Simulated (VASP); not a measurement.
Method: revPBE GGA, VASP's PBE PAW potentials (set 64) (plane waves; VASP).

A VASP calculation is set up with these files.

**KPOINTS**
```
k-points along high-symmetry lines
10
Line-mode
Reciprocal
  0.000000   0.000000   0.000000 ! GAMMA
  0.000000   0.000000   0.500000 ! X

  0.000000   0.000000   0.500000 ! X
  0.250000   0.250000   0.250000 ! P

  0.250000   0.250000   0.250000 ! P
  0.000000   0.500000  -0.000000 ! N

  0.000000   0.500000  -0.000000 ! N
  0.000000   0.000000   0.000000 ! GAMMA

  0.000000   0.000000   0.000000 ! GAMMA
  0.500000   0.500000  -0.500000 ! M

  0.500000   0.500000  -0.500000 ! M
  0.291803   0.708197  -0.291803 ! S

 -0.291803   0.291803   0.291803 ! S_0
  0.000000   0.000000   0.000000 ! GAMMA

  0.000000   0.000000   0.500000 ! X
 -0.083607   0.083607   0.500000 ! R

  0.500000   0.500000  -0.083607 ! G
  0.500000   0.500000  -0.500000 ! M
```

INCAR:
```
SYSTEM  =  MoSi2
PREC  =  Accurate; ENCUT  =  520; LREAL  =  .FALSE.
LASPH  =  .TRUE.; ICHARG  =  11
EDIFF  =  1E-7; NELM  =  100; ALGO  =  Normal
LMAXMIX  =  4
ISMEAR  =  0; SIGMA  =  0.05
GGA  =  RE
LWAVE  =  .FALSE.; LCHARG  =  .FALSE.; LORBIT  =  11
```

POSCAR:
```
MoSi2
1.0
 -1.6133930258   1.6133930258   3.9473611040
  1.6133930258  -1.6133930258   3.9473611040
  1.6133930258   1.6133930258  -3.9473611040
Si Mo
2 1
Cart
  0.0000000000  -0.0000000000   5.2497526759
  0.0000000000  -0.0000000000   2.6449695321
  0.0000000000   0.0000000000   0.0000000000
```

POTCAR, in this order: Si Mo_sv (PBE.64 set). Program: vasp_std. Read from the step before: CHGCAR.

The run wrote:

### OSZICAR
```
       N       E                     dE             d eps       ncg     rms          rms(c)
DAV:   1     0.126608160746E+03    0.12661E+03   -0.11643E+04  2716   0.139E+03
DAV:   2    -0.184799641007E+02   -0.14509E+03   -0.14316E+03  3302   0.338E+02
DAV:   3    -0.213765749070E+02   -0.28966E+01   -0.28409E+01  3694   0.435E+01
DAV:   4    -0.213925496038E+02   -0.15975E-01   -0.15972E-01  3001   0.363E+00
DAV:   5    -0.213926937716E+02   -0.14417E-03   -0.14414E-03  3751   0.328E-01
DAV:   6    -0.213926963978E+02   -0.26262E-05   -0.26263E-05  3113   0.400E-02
DAV:   7    -0.213926964705E+02   -0.72740E-07   -0.72704E-07  3749   0.532E-03
   1 F= -.21392696E+02 E0= -.21392433E+02  d E =-.527381E-03
```

File OUTCAR:
```
 val. band max:       12.1174133318   @ k =  -0.0324   0.0324   0.0324

 cond. band min:      12.1761133946   @ k =   0.0000   0.0556   0.0000



 k-point     1 :       0.0000    0.0000    0.0000
  band No.  band energies     occupation
      1     -48.7506      2.00000
      2     -22.8870      2.00000
      3     -22.8232      2.00000
      4     -22.8232      2.00000
      5      -1.2533      2.00000
      6       5.7472      2.00000
      7       8.5903      2.00000
      8       9.0609      2.00000
      9       9.4374      2.00000
     10       9.4374      2.00000
     11      12.3519      0.00000
     12      15.0381      0.00000
     13      15.2288      0.00000
     14      15.4512      0.00000
     15      15.4512      0.00000

 k-point     2 :       0.0000    0.0000    0.0556
  band No.  band energies     occupation
      1     -48.7497      2.00000
      2     -22.8856      2.00000
      3     -22.8302      2.00000
      4     -22.8292      2.00000
      5      -1.1593      2.00000
      6       5.8309      2.00000
      7       8.2299      2.00000
      8       9.0844      2.00000
      9       9.1964      2.00000
     10       9.8327      2.00000
     11      11.9924      1.99998
     12      14.7175      0.00000
     13      15.3082      0.00000
     14      15.3950      0.00000
     15      15.4966      0.00000

 k-point     3 :       0.0000    0.0000    0.1111
  band No.  band energies     occupation
      1     -48.7469      2.00000
      2     -22.8816      2.00000
      3     -22.8500      2.00000
      4     -22.8464      2.00000
      5      -0.8816      2.00000
      6       6.0644      2.00000
      7       7.7128      2.00000
      8       8.6117      2.00000
      9       9.1587      2.00000
     10      10.3891      2.00000
     11      11.1320      2.00000
     12      14.2589      0.00000
     13      15.2331      0.00000
     14      15.6031      0.00000
     15      15.6256      0.00000

...
```

The density is held fixed in this step, so its total energy and stress have no physical meaning. The printed band edges are no gap either: band 11 is empty at Γ and filled at the next k-points, so this is a metal, and the two values are only the highest filled and lowest empty levels on the sampled path.

The compound is MoSi2 in the MoSi2 type structure. It was relaxed first.
